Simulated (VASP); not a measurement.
Calculation: PBE GGA, VASP's PBE PAW potentials (set 64) (plane waves; VASP).

Input for VASP

### INCAR
```
SYSTEM = ZnGeP2
PREC = Accurate; ENCUT = 500; LREAL = .FALSE.
LASPH = .TRUE.
EDIFF = 1E-6; NELM = 100; ALGO = Normal
LMAXMIX = 4
ISMEAR = 0; SIGMA = 0.05
GGA = PE
IBRION = 2; NSW = 40; ISIF = 3
EDIFFG = -0.02; PSTRESS = 100
LWAVE = .FALSE.; LCHARG = .FALSE.
```

**POSCAR**
```
ZnGeP2
1.0
 -2.6962365877   2.6962365877   5.3108118026
  2.6962365877  -2.6962365877   5.3108118026
  2.6962365877   2.6962365877  -5.3108118026
Zn Ge P
2 2 4
Cart
  0.0000000000   0.0000000000   0.0000000000
 -0.0000000000   2.6962365877   2.6554059013
  0.0000000000   0.0000000000   5.3108118026
  2.6962365877   0.0000000000   2.6554059013
  1.3354948183   1.3481182939   6.6385147532
  1.3481182939  -1.3354948183   3.9831088519
  1.3607417694   1.3481182939   1.3277029506
  1.3481182939   4.0317314060  -1.3277029506
```

KPOINTS:
```
Automatic mesh
0
G
 6 6 6
```

POTCAR, in this order: Zn Ge_d P (PBE.64 set). Program: vasp_std.

Energy and stress use the plane-wave basis of the starting cell.

Task: What does the run give for the energy per atom (σ→0), volume per atom, band gap (on the k-mesh)?

Result: 
- energy per atom (σ→0) = -4.262 eV/atom
- band gap (on the k-mesh) = 1.15 eV
- volume per atom = 18.45 Å³/atom

OSZICAR:
```
...
       N       E                     dE             d eps       ncg     rms          rms(c)
DAV:   1    -0.340970716790E+02    0.12888E-01   -0.49188E-02  3194   0.242E+00    0.300E-01
DAV:   2    -0.340957289416E+02    0.13427E-02   -0.74571E-03  3169   0.140E+00    0.138E-01
DAV:   3    -0.340954840809E+02    0.24486E-03   -0.67494E-04  3462   0.311E-01    0.674E-02
DAV:   4    -0.340954065081E+02    0.77573E-04   -0.17712E-04  3360   0.944E-02    0.206E-02
DAV:   5    -0.340954050344E+02    0.14737E-05   -0.20535E-05  3143   0.467E-02    0.128E-02
DAV:   6    -0.340954055140E+02   -0.47967E-06   -0.43768E-06  2494   0.166E-02
   8 F= -.24883296E+02 E0= -.24883296E+02  d E =-.317247E-03
```

The compound is ZnGeP2 in the chalcopyrite structure. This run relaxes it under an external pressure of 10 GPa. Symmetry was kept, so distortions that lower it aren't found.
